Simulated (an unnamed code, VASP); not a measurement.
# Two plane-wave programs on NaAl

```
Na Al
1.0
     0.00000    2.62810    2.62810
     2.62810    0.00000    2.62810
     2.62810    2.62810    0.00000
Na Al
1 1
Direct
  0.00000 0.00000 0.00000
  0.50000 0.50000 0.50000
```

Alike in both runs: task relaxation of cell and atoms; functional PBE; k mesh 6 × 6 × 6; occupations gaussian, width 0.1 eV; no spin polarisation.

|  | VASP | unnamed code |
| --- | --- | --- |
| version | VASP 6.6.1 | unnamed code |
| potentials or method | VASP PAW PBE potentials, release 64 (Na_pv, Al) | scalar-relativistic, plane waves, PAW |
| plane-wave cutoff (eV) | 600 | 420 |
| valence electrons in the cell | 10 | 12 |

The unnamed code gave:

```
gap on the k mesh at the Fermi level, each at its own relaxed structure (eV) : none
relaxed volume (Å³/atom)                                                     : 28.74
relaxed cell length with the largest relative difference (Å)                 : 4.332
energy change over the relaxation (meV/atom)                                 : -468
```

**Question.** Which values does VASP return?

**Answer.** gap on the k mesh at the Fermi level, each at its own relaxed structure (eV): none; relaxed volume (Å³/atom): 29.15; relaxed cell length with the largest relative difference (Å): 4.353; energy change over the relaxation (meV/atom): -470.

A gap of «none» marks a metal or a gap that the smearing closes. The two sets of potentials don't hold the same shells in valence.

Caveats: the volume moved by over 15 % (VASP).

Time and hardware:

|  | VASP | unnamed code |
| --- | --- | --- |
| wall time | not given | 7.5 s |
| run on | 1 core | 1 thread |
| processor | AMD EPYC 9R14 (Zen 4) | Intel Xeon Platinum 8488C (Sapphire Rapids) |
| launch command | `mpirun -np 1 vasp_std > vasp.out` | `dft run input.yaml --threads 1 --pin off --max-ram 2560MiB --backend cpu --events-out ev --progress --plain --runs-dir out` |

Each run was timed once on a host shared with other jobs, which can slow it. The unnamed code's time covers its whole relaxation, of 8 steps. The unnamed code was a development build.
